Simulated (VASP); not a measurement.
# Ba3Si (Fm-3m) in VASP: single point with PBE

Aim: the single point of Ba3Si with PBE.

All numbers are computed with VASP 6.6.1; they aren't measurements. Logs are shortened: lines on timing, memory, paths and dates and some standing lists are left out, and cuts for length are marked.

**1. The cell of the first run**

It takes space group Fm-3m (No. 225, cubic). Conventional cell: a = 9.218 Å, b = 9.218 Å, c = 9.218 Å, α = 90.00°, β = 90.00°, γ = 90.00°. Within 5.2 Å of Si (site symmetry m-3m) lie 14 Ba at 3.99 to 4.61 Å. Ba (site symmetry m-3m) has 8 Ba at 3.99 Å and 6 Si at 4.61 Å within 5.2 Å. Ba (site symmetry -43m) has 4 Si at 3.99 Å and 10 Ba at 3.99 to 4.61 Å within 5.2 Å.

**2. Single point, PBE**

The input, INCAR:

```
PREC = Accurate ; ENCUT = 520
EDIFF = 1E-6 ; ISMEAR = 0
SIGMA = 0.1 ; LREAL = F
LASPH = T ; NELM = 80
ALGO = Fast ; ISIF = 2
LWAVE = F ; LCHARG = F
GGA = PE ; NBANDS = 25
```

The input, KPOINTS:

```
regular mesh
0
Gamma
  4 4 4
```

The input, POSCAR:

```
Ba3Si
1.0
   -4.6091814100      0.0000000000      4.6091814100
    0.0000000000      4.6091814100      4.6091814100
   -4.6091814100      4.6091814100      0.0000000000
Si Ba
1 3
Direct
    0.0000000000      0.0000000000      0.0000000000
    0.5000000000      0.5000000000      0.5000000000
    0.7500000000      0.7500000000      0.7500000000
    0.2500000000      0.2500000000      0.2500000000
```

Potentials or basis: VASP PAW PBE potentials, release 64 (Si, Ba_sv).

Started as:

```bash
> cat potpaw_PBE.64/Si/POTCAR potpaw_PBE.64/Ba_sv/POTCAR > POTCAR
> mpirun -np 1 vasp_std > vasp.out
```

OUTCAR:

```text
PREC = Accurate
   ENCUT = 520
   EDIFF = 1E-6
   ISMEAR = 0
   LREAL = F
   LASPH = T
   NELM = 80
   ISIF = 2
   GGA = PE

 ion  position               nearest neighbor table
   1  0.000  0.000  0.000-
   2  0.500  0.500  0.500-   4 3.99   4 3.99   4 3.99   3 3.99   4 3.99   3 3.99   3 3.99   3 3.99

   3  0.750  0.750  0.750-   2 3.99   2 3.99   2 3.99   2 3.99   4 4.61   4 4.61   4 4.61   4 4.61
                             4 4.61   4 4.61
   4  0.250  0.250  0.250-   2 3.99   2 3.99   2 3.99   2 3.99   3 4.61   3 4.61   3 4.61   3 4.61
                             3 4.61   3 4.61

  LATTYP: Found a face centered cubic cell.
 ALAT       =     9.2183628200

  Lattice vectors:

 A1 = (  -4.6091814100,   0.0000000000,   4.6091814100)
 A2 = (   0.0000000000,   4.6091814100,   4.6091814100)
 A3 = (  -4.6091814100,   4.6091814100,   0.0000000000)

Analysis of symmetry for initial positions (statically):
[... 5 lines left out ...]
 face centered cubic supercell.

 Subroutine GETGRP returns: Found 48 space group operations
 (whereof 48 operations were pure point group operations)
 out of a pool of 48 trial point group operations.

The static configuration has the point symmetry O_h .

Analysis of symmetry for dynamics (positions and initial velocities):
[... 5 lines left out ...]
 face centered cubic supercell.

 Subroutine GETGRP returns: Found 48 space group operations
 (whereof 48 operations were pure point group operations)
 out of a pool of 48 trial point group operations.

The dynamic configuration has the point symmetry O_h .

 Subroutine INISYM returns: Found 48 space group operations
 (whereof 48 operations are pure point group operations),
 and found     1 'primitive' translations

----------------------------------------------------------------------------------------

                                     Primitive cell

  volume of cell :     195.8400

  direct lattice vectors                    reciprocal lattice vectors
    -4.609181410  0.000000000  4.609181410    -0.108479132 -0.108479132  0.108479132
     0.000000000  4.609181410  4.609181410     0.108479132  0.108479132  0.108479132
    -4.609181410  4.609181410  0.000000000    -0.108479132  0.108479132 -0.108479132

  length of vectors
     6.518366861  6.518366861  6.518366861     0.187891369  0.187891369  0.187891369

  position of ions in fractional coordinates (direct lattice)
     0.000000000  0.000000000  0.000000000
     0.500000000  0.500000000  0.500000000
     0.750000000  0.750000000  0.750000000
     0.250000000  0.250000000  0.250000000

  ion indices of the primitive-cell ions
   primitive index   ion index
                 1           1
                 2           2
                 3           3
                 4           4

----------------------------------------------------------------------------------------

 KPOINTS: regular mesh

Automatic generation of k-mesh.
 Grid dimensions read from file:
 generate k-points for:    4    4    4

 Generating k-lattice:

  Cartesian coordinates                     Fractional coordinates (reciprocal lattice)
    -0.027119783 -0.027119783  0.027119783     0.250000000  0.000000000  0.000000000
     0.027119783  0.027119783  0.027119783     0.000000000  0.250000000  0.000000000
    -0.027119783  0.027119783 -0.027119783     0.000000000  0.000000000  0.250000000

  Length of vectors
     0.046972842  0.046972842  0.046972842

  Shift w.r.t. Gamma in fractional coordinates (k-lattice)
     0.000000000  0.000000000  0.000000000

 Subroutine IBZKPT returns following result:
 ===========================================

 Found      8 irreducible k-points:

 Following reciprocal coordinates:
            Coordinates               Weight
  0.000000  0.000000  0.000000      1.000000
  0.250000  0.000000  0.000000      8.000000
  0.500000  0.000000  0.000000      4.000000
  0.250000  0.250000  0.000000      6.000000
  0.500000  0.250000  0.000000     24.000000
 -0.250000  0.250000  0.000000     12.000000
  0.500000  0.500000  0.000000      3.000000
 -0.250000  0.500000  0.250000      6.000000
   k-points           NKPTS =      8   k-points in BZ     NKDIM =      8   number of bands    NBANDS=     25
   number of dos      NEDOS =    301   number of ions     NIONS =      4
   total plane-waves  NPLWV = 110592
   dimension x,y,z NGX =    48 NGY =   48 NGZ =   48
   dimension x,y,z NGXF=    96 NGYF=   96 NGZF=   96
   ions per type =               1   3
   NGX,Y,Z   is equivalent  to a cutoff of  12.24, 12.24, 12.24 a.u.
   NGXF,Y,Z  is equivalent  to a cutoff of  24.48, 24.48, 24.48 a.u.
 SYSTEM =  unknown system
   PREC   = accura    normal or accurate (medium, high low for compatibility)
   ISTART =      0    job   : 0-new  1-cont  2-samecut
   ICHARG =      2    charge: 1-file 2-atom 10-const
   ISPIN  =      1    spin polarized calculation?
   LNONCOLLINEAR =      F non collinear calculations
   LSORBIT =      F    spin-orbit coupling
   LASPH  =      T    aspherical Exc in radial PAW
   ENCUT  =  520.0 eV  38.22 Ry    6.18 a.u.  12.12 12.12 12.12*2*pi/ulx,y,z
   NELM   =     80;   NELMIN=  2; NELMDL= -5     # of ELM steps
   EDIFF  = 0.1E-05   stopping-criterion for ELM
   LREAL  =      F    real-space projection
   EDIFFG = 0.1E-04   stopping-criterion for IOM
   NSW    =      0    number of steps for IOM
   IBRION =     -1    ionic relax: 0-MD 1-quasi-New 2-CG
   NFREE  =      0    steps in history (QN), initial steepest desc. (CG)
   ISIF   =      2    stress and relaxation
   ISYM   =      2    0-nonsym 1-usesym 2-fastsym
   POTIM  = 0.5000    time-step for ionic-motion
   TEBEG  =    0.0;   TEEND  =   0.0 temperature during run
   PSTRESS=    0.0 pullay stress
   NELECT =      34.0000    total number of electrons
   NUPDOWN=      -1.0000    fix difference up-down
   EMIN   =  10.00;   EMAX   =-10.00  energy-range for DOS
   EFERMI =   0.00;   METHOD = LEGACY
   ISMEAR =     0;   SIGMA  =   0.10  broadening in eV -4-tet -1-fermi 0-gaus
   EFERMI_NEDOS =   21; number of points for ismear=-14 and -15
   IALGO  =     68    algorithm
   IMIX   =      4    mixing-type and parameters
     AMIX     =   0.40;   BMIX     =  1.00
     AMIX_MAG =   1.60;   BMIX_MAG =  1.00
  volume/ion in A,a.u.               =      48.96       330.40
  Fermi-wavevector in a.u.,A,eV,Ry     =   0.913273  1.725836 11.348181  0.834068
  Thomas-Fermi vector in A             =   2.037766
   LORBIT       =      0    0 simple, 1 ext, 2 COOP (PROOUT), +10 PAW based schemes
   GGA     = PE    functional components
   LHFCALC =     F    Hartree Fock is set to
   AEXX    =    0.0000 exact exchange contribution
   IVDW    =     0    specifies the selected vdW correction
   LEPSILON=     F    determine dielectric tensor
   LRPA    =     F    only Hartree local field effects (RPA)
 non-spin polarized calculation
 RMM-DIIS sequential band-by-band and
 Gauss-broadening in eV      SIGMA  =   0.10
  energy-cutoff  :      520.00
  volume of cell :      195.84
 maximum number of plane-waves:      5297
   NGX = 25   NGY = 25   NGZ = 25

 number of electron      33.9999999 magnetization

 Free energy of the ion-electron system (eV)
  ---------------------------------------------------
  ext. energy  EPLUGINS =         0.00000000
  ---------------------------------------------------
  free energy    TOTEN  =       -10.22673645 eV

  energy without entropy =      -10.20438201  energy(sigma->0) =      -10.21555923

 E-fermi :   2.3476     XC(G=0):  -7.8967

 val. band max:        2.2605735419   @ k =  -0.2500   0.2500   0.0000
 cond. band min:       2.3929591936   @ k =   0.2500   0.2500   0.0000
 fundamental gap:      0.1323856517
 Fermi energy:         2.3476270453

 k-point     1 :       0.0000    0.0000    0.0000
  band No.  band energies     occupation
      1     -26.9336      2.00000
      2     -26.5459      2.00000
      3     -26.5336      2.00000
      4     -12.2325      2.00000
      5     -12.2325      2.00000
      6     -12.2325      2.00000
[... 17 lines left out ...]
     24       5.2191      0.00000
     25       5.2250      0.00000

 k-point     2 :       0.2500    0.0000    0.0000
  band No.  band energies     occupation
      1     -26.9284      2.00000
      2     -26.5476      2.00000
      3     -26.5375      2.00000
      4     -12.2602      2.00000
      5     -12.2602      2.00000
      6     -12.2493      2.00000
[... 17 lines left out ...]
     24       4.6986      0.00000
     25       4.7018      0.00000

 k-point     3 :       0.5000    0.0000    0.0000
  band No.  band energies     occupation
      1     -26.9232      2.00000
      2     -26.5473      2.00000
      3     -26.5434      2.00000
      4     -12.2841      2.00000
      5     -12.2841      2.00000
      6     -12.2447      2.00000
[... 17 lines left out ...]
     24       4.2153      0.00000
     25       4.2725      0.00000

 k-point     4 :       0.2500    0.2500    0.0000
  band No.  band energies     occupation
      1     -26.9267      2.00000
      2     -26.5488      2.00000
      3     -26.5381      2.00000
      4     -12.2967      2.00000
      5     -12.2967      2.00000
      6     -12.2014      2.00000
[... 17 lines left out ...]
     24       4.5572      0.00000
     25       4.5656      0.00000

 k-point     5 :       0.5000    0.2500    0.0000
  band No.  band energies     occupation
      1     -26.9215      2.00000
      2     -26.5490      2.00000
      3     -26.5436      2.00000
      4     -12.3190      2.00000
      5     -12.3096      2.00000
      6     -12.2134      2.00000
[... 17 lines left out ...]
     24       4.0566      0.00000
     25       4.4713      0.00000

 k-point     6 :      -0.2500    0.2500    0.0000
  band No.  band energies     occupation
      1     -26.9232      2.00000
      2     -26.5481      2.00000
      3     -26.5427      2.00000
      4     -12.2861      2.00000
      5     -12.2751      2.00000
      6     -12.2673      2.00000
[... 17 lines left out ...]
     24       4.2991      0.00000
     25       4.4579      0.00000

 k-point     7 :       0.5000    0.5000    0.0000
  band No.  band energies     occupation
      1     -26.9197      2.00000
      2     -26.5519      2.00000
      3     -26.5426      2.00000
      4     -12.3500      2.00000
      5     -12.3500      2.00000
      6     -12.1448      2.00000
[... 17 lines left out ...]
     24       4.5440      0.00000
     25       4.8497      0.00000

 k-point     8 :      -0.2500    0.5000    0.2500
  band No.  band energies     occupation
      1     -26.9197      2.00000
      2     -26.5472      2.00000
      3     -26.5472      2.00000
      4     -12.3551      2.00000
      5     -12.2524      2.00000
      6     -12.2524      2.00000
[... 17 lines left out ...]
     24       4.6487      0.00000
     25       4.6779      0.00000

------------------------ aborting loop because EDIFF is reached ----------------------------------------

  FORCE on cell =-STRESS in cart. coord.  units (eV):
  Direction    XX          YY          ZZ          XY          YZ          ZX
  --------------------------------------------------------------------------------------
  -------------------------------------------------------------------------------------
  Total       -2.6749278     -2.6749278     -2.6749278      0.0000000      0.0000000      0.0000000
  in kB      -21.8837249    -21.8837249    -21.8837249      0.0000000      0.0000000      0.0000000
  external PRESSURE =     -21.8837249 kB  Pullay stress =       0.0000000 kB

 VOLUME and BASIS-vectors are now :
 -----------------------------------------------------------------------------
  energy-cutoff  :      520.00
  volume of cell :      195.84
      direct lattice vectors                 reciprocal lattice vectors
    -4.609181410  0.000000000  4.609181410    -0.108479132 -0.108479132  0.108479132
     0.000000000  4.609181410  4.609181410     0.108479132  0.108479132  0.108479132
    -4.609181410  4.609181410  0.000000000    -0.108479132  0.108479132 -0.108479132

 POSITION                                       TOTAL-FORCE (eV/Angst)
 -----------------------------------------------------------------------------------
      0.00000      0.00000      0.00000        -0.000000     -0.000000     -0.000000
     -4.60918      4.60918      4.60918        -0.000000     -0.000000     -0.000000
     -6.91377      6.91377      6.91377        -0.000000      0.000000      0.000000
     -2.30459      2.30459      2.30459         0.000000     -0.000000     -0.000000
 -----------------------------------------------------------------------------------
    total drift:                                0.000000     -0.000000     -0.000000

  FREE ENERGIE OF THE ION-ELECTRON SYSTEM (eV)
  ---------------------------------------------------
  free  energy   TOTEN  =       -10.2267364476 eV

  energy  without entropy=      -10.2043820095  energy(sigma->0) =      -10.21555923
```

Run time: 27 s. Hardware: 1 thread of Intel Xeon 6975P-C (Granite Rapids), shared host; peak memory 0.33 GiB.

What came out:

```
Free energy            : -10.2267 eV
Pressure               : -2.2 GPa
Band gap on the k mesh : zero (bands 17 and 18 overlap by 0.84 eV)
```

Caveat: spin-orbit coupling is left out, which moves the levels of the heavy elements.
